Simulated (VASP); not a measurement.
Output of a VASP run:

**OUTCAR**
```
 ion  position               nearest neighbor table
   1  0.633  0.367  0.833-   4 2.52   5 2.53   5 3.09   5 3.09   4 3.11   4 3.11
   2  0.367  0.633  0.333-   3 2.52   6 2.53   6 3.09   6 3.09   3 3.11   3 3.11
   3  0.656  0.344  0.456-   2 2.52   2 3.11   2 3.11
   4  0.344  0.656  0.956-   1 2.52   1 3.11   1 3.11
   5  0.926  0.074  0.711-   1 2.53   1 3.09   1 3.09
   6  0.074  0.926  0.211-   2 2.53   2 3.09   2 3.09
  LATTYP: Found a base centered orthorhombic cell.
 ALAT       =     4.5301277006
 B/A-ratio  =     1.4962749911
 C/A-ratio  =     2.8311601344
 Subroutine PRICEL returns:
 Original cell was already a primitive cell.
 Subroutine GETGRP returns: Found  4 space group operations
The static configuration has the point symmetry C_1h.
 The point group associated with its full space group is C_2v.
The dynamic configuration has the point symmetry C_1h.
 Subroutine INISYM returns: Found  4 space group operations
 Subroutine IBZKPT returns following result:
 Found     18 irreducible k-points:

 Following reciprocal coordinates:
            Coordinates               Weight
  0.000000  0.000000  0.000000      1.000000
  0.200000  0.000000  0.000000      4.000000
  0.400000  0.000000  0.000000      4.000000
  0.200000  0.200000  0.000000      2.000000
  0.400000  0.200000  0.000000      4.000000
 -0.400000  0.200000  0.000000      4.000000
 -0.200000  0.200000  0.000000      2.000000
  0.400000  0.400000  0.000000      2.000000
 -0.400000  0.400000  0.000000      2.000000
  0.000000  0.000000  0.500000      1.000000
  0.200000  0.000000  0.500000      4.000000
  0.400000  0.000000  0.500000      4.000000
  0.200000  0.200000  0.500000      2.000000
  0.400000  0.200000  0.500000      4.000000
 -0.400000  0.200000  0.500000      4.000000
 -0.200000  0.200000  0.500000      2.000000
  0.400000  0.400000  0.500000      2.000000
 -0.400000  0.400000  0.500000      2.000000
   k-points           NKPTS =     18   k-points in BZ     NKDIM =     18   number of bands    NBANDS=     31
   number of dos      NEDOS =    301   number of ions     NIONS =      6
   total plane-waves  NPLWV =  65856
   dimension x,y,z NGX =    28 NGY =   28 NGZ =   84
   dimension x,y,z NGXF=    56 NGYF=   56 NGZF=  168
   ions per type =               2   4
   PREC   = accura    normal or accurate (medium, high low for compatibility)
   ISTART =      0    job   : 0-new  1-cont  2-samecut
   ICHARG =      2    charge: 1-file 2-atom 10-const
   ISPIN  =      1    spin polarized calculation?
   LNONCOLLINEAR =      F non collinear calculations
   LSORBIT =      F    spin-orbit coupling
   INIWAV =      1    electr: 0-lowe 1-rand  2-diag
   ENCUT  =  400.0 eV  29.40 Ry    5.42 a.u.   6.65  6.65 20.92*2*pi/ulx,y,z
   NELM   =    100;   NELMIN=  2; NELMDL= -5     # of ELM steps
   EDIFF  = 0.1E-05   stopping-criterion for ELM
   LREAL  =      F    real-space projection
   NLSPLINE    = F    spline interpolate recip. space projectors
   LMAXMIX     =    6 max onsite mixed and CHGCAR
   VOSKOWN=      0    Vosko Wilk Nusair interpolation
   EDIFFG = -.2E-01   stopping-criterion for IOM
   NSW    =     60    number of steps for IOM
   NBLOCK =      1;   KBLOCK =     60    inner block; outer block
   IBRION =      2    ionic relax: 0-MD 1-quasi-New 2-CG
   NFREE  =      1    steps in history (QN), initial steepest desc. (CG)
   ISIF   =      3    stress and relaxation
   ISYM   =      2    0-nonsym 1-usesym 2-fastsym
   TEIN   =    0.0    initial temperature
   TEBEG  =    0.0;   TEEND  =   0.0 temperature during run
   SMASS  =  -3.00    Nose mass-parameter (am)
   PSTRESS=    0.0 pullay stress
   NELECT =      52.0000    total number of electrons
   EFERMI =   0.00;   METHOD = LEGACY
   ISMEAR =     0;   SIGMA  =   0.05  broadening in eV -4-tet -1-fermi 0-gaus
   IALGO  =     38    algorithm
   LDIAG  =      T    sub-space diagonalisation (order eigenvalues)
   IMIX   =      4    mixing-type and parameters
     AMIX     =   0.40;   BMIX     =  1.00
     AMIX_MAG =   1.60;   BMIX_MAG =  1.00
...
```

**OSZICAR**
```
...
DAV:   2    -0.111511606629E+02    0.25922E-02   -0.16131E-02  1165   0.897E-01    0.156E-01
DAV:   3    -0.111505841984E+02    0.57646E-03   -0.11343E-03  1284   0.208E-01    0.126E-01
DAV:   4    -0.111504338183E+02    0.15038E-03   -0.28749E-04  1165   0.917E-02    0.430E-02
DAV:   5    -0.111504283301E+02    0.54882E-05   -0.36580E-05  1305   0.407E-02    0.170E-02
DAV:   6    -0.111504300704E+02   -0.17403E-05   -0.53034E-06  1200   0.143E-02    0.541E-03
DAV:   7    -0.111504301892E+02   -0.11878E-06   -0.51771E-07   628   0.437E-03
  21 F= -.11150430E+02 E0= -.11150430E+02  d E =-.294404E-03
       N       E                     dE             d eps       ncg     rms          rms(c)
DAV:   1    -0.111510943393E+02   -0.66427E-03   -0.46932E-02  1116   0.128E+00    0.185E-01
DAV:   2    -0.111506179152E+02    0.47642E-03   -0.21220E-03  1137   0.356E-01    0.565E-02
DAV:   3    -0.111505464410E+02    0.71474E-04   -0.17501E-04  1270   0.821E-02    0.516E-02
DAV:   4    -0.111505334982E+02    0.12943E-04   -0.33343E-05  1214   0.281E-02    0.140E-02
DAV:   5    -0.111505330830E+02    0.41517E-06   -0.40789E-06  1063   0.165E-02
  22 F= -.11150533E+02 E0= -.11150533E+02  d E =-.102894E-03
       N       E                     dE             d eps       ncg     rms          rms(c)
DAV:   1    -0.111558227692E+02   -0.52893E-02   -0.42260E-01  1116   0.382E+00    0.552E-01
DAV:   2    -0.111515418100E+02    0.42810E-02   -0.19171E-02  1137   0.107E+00    0.168E-01
DAV:   3    -0.111508962980E+02    0.64551E-03   -0.15952E-03  1263   0.248E-01    0.153E-01
DAV:   4    -0.111507685353E+02    0.12776E-03   -0.29421E-04  1200   0.838E-02    0.413E-02
DAV:   5    -0.111507600139E+02    0.85214E-05   -0.38778E-05  1320   0.503E-02    0.224E-02
DAV:   6    -0.111507621510E+02   -0.21370E-05   -0.10049E-05  1228   0.233E-02    0.555E-03
DAV:   7    -0.111507620585E+02    0.92450E-07   -0.21265E-06   750   0.143E-02
  23 F= -.11150762E+02 E0= -.11150762E+02  d E =-.331869E-03
       N       E                     dE             d eps       ncg     rms          rms(c)
DAV:   1    -0.111712469048E+02   -0.20485E-01   -0.16938E+00  1116   0.765E+00    0.109E+00
DAV:   2    -0.111539824705E+02    0.17264E-01   -0.77608E-02  1123   0.215E+00    0.336E-01
DAV:   3    -0.111513926428E+02    0.25898E-02   -0.65108E-03  1263   0.502E-01    0.307E-01
DAV:   4    -0.111508777385E+02    0.51490E-03   -0.11610E-03  1200   0.168E-01    0.806E-02
DAV:   5    -0.111508367550E+02    0.40984E-04   -0.16237E-04  1321   0.104E-01    0.449E-02
DAV:   6    -0.111508418722E+02   -0.51172E-05   -0.42753E-05  1242   0.486E-02    0.118E-02
DAV:   7    -0.111508417438E+02    0.12837E-06   -0.95747E-06  1263   0.300E-02
  24 F= -.11150842E+02 E0= -.11150842E+02  d E =-.411555E-03
       N       E                     dE             d eps       ncg     rms          rms(c)
DAV:   1    -0.111512995904E+02   -0.45772E-03   -0.25274E-01  1116   0.259E+00    0.302E-01
DAV:   2    -0.111512289966E+02    0.70594E-04   -0.85410E-03  1172   0.525E-01    0.834E-02
DAV:   3    -0.111510990659E+02    0.12993E-03   -0.26577E-04  1312   0.104E-01    0.611E-02
DAV:   4    -0.111510628903E+02    0.36176E-04   -0.92024E-05  1186   0.512E-02    0.296E-02
DAV:   5    -0.111510636606E+02   -0.77032E-06   -0.11756E-05  1263   0.196E-02    0.561E-03
DAV:   6    -0.111510639920E+02   -0.33141E-06   -0.44422E-07   635   0.526E-03
  25 F= -.11151064E+02 E0= -.11151064E+02  d E =-.222248E-03
```

File OUTCAR:
```
------------------------ aborting loop because EDIFF is reached ----------------------------------------
  FORCE on cell =-STRESS in cart. coord.  units (eV):
  Direction    XX          YY          ZZ          XY          YZ          ZX
  --------------------------------------------------------------------------------------
  Total        0.1056863     -0.0154567      0.0537697      0.0000000      0.0000000      0.0000000
  in kB        0.8786832     -0.1285084      0.4470447      0.0000000      0.0000000      0.0000000
  external PRESSURE =       0.3990732 kB  Pullay stress =       0.0000000 kB
  volume of cell :      192.71
      direct lattice vectors                 reciprocal lattice vectors
     2.210106240 -3.438292333  0.000000000     0.226233468 -0.145421026  0.000000000
     2.210106240  3.438292333  0.000000000     0.226233468  0.145421026  0.000000000
     0.000000000  0.000000000 12.679764762     0.000000000  0.000000000  0.078865816
 POSITION                                       TOTAL-FORCE (eV/Angst)
 -----------------------------------------------------------------------------------
      2.21011     -0.97919     10.55934         0.000000     -0.012425      0.008757
      2.21011      0.97919      4.21945         0.000000      0.012425      0.008757
      2.21011     -0.92104      5.84730         0.000000     -0.002445     -0.000438
      2.21011      0.92104     12.18718         0.000000      0.002445     -0.000438
      2.21011     -2.90345      8.95289         0.000000     -0.014818     -0.008319
      2.21011      2.90345      2.61301         0.000000      0.014818     -0.008319
 -----------------------------------------------------------------------------------
    total drift:                                0.000000     -0.000000      0.000817
  FREE ENERGIE OF THE ION-ELECTRON SYSTEM (eV)
  ---------------------------------------------------
  free  energy   TOTEN  =       -11.1510639920 eV

  energy  without entropy=      -11.1510639920  energy(sigma->0) =      -11.15106399

 reached required accuracy - stopping structural energy minimisation
```
(Selected blocks of OUTCAR.)

File POSCAR:
```
HgBr2
1
    2.2650638503    -3.3891583924     0.0000000000
    2.2650638503     3.3891583924     0.0000000000
    0.0000000000     0.0000000000    12.8255169496
Hg Br
2 4
Direct
  0.6332709016   0.3667290984   0.8327769961
  0.3667290984   0.6332709016   0.3327769961
  0.6560810941   0.3439189059   0.4562534333
  0.3439189059   0.6560810941   0.9562534333
  0.9262462949   0.0737537051   0.7109695707
  0.0737537051   0.9262462949   0.2109695707
```

Task: Reconstruct the remaining input files.

Result: Several could match; the one computed here: the input of the run itself, PBEsol GGA, plane waves, VASP's PBE PAW potentials (set 64).

INCAR:
```
ALGO  =  Normal
EDIFF  =  1E-6
EDIFFG  =  -0.02
ENCUT  =  400
GGA  =  PS
IBRION  =  2
ISIF  =  3
ISMEAR  =  0
LASPH  =  .TRUE.
LCHARG  =  .FALSE.
LMAXMIX  =  6
LREAL  =  .FALSE.
LWAVE  =  .FALSE.
NELM  =  100
NSW  =  60
PREC  =  Accurate
SIGMA  =  0.05
SYSTEM  =  HgBr2
```

**KPOINTS**
```
Automatic mesh
0
Gamma
5 5 2
0 0 0
```

POTCAR, in this order: Hg Br (PBE.64 set). Program: vasp_std.

Energy and stress use the plane-wave basis of the starting cell.

The compound is HgBr2 in the sg36 structure. This run relaxes it. Symmetry was kept, so distortions that lower it aren't found. The start is the result of an earlier pass.
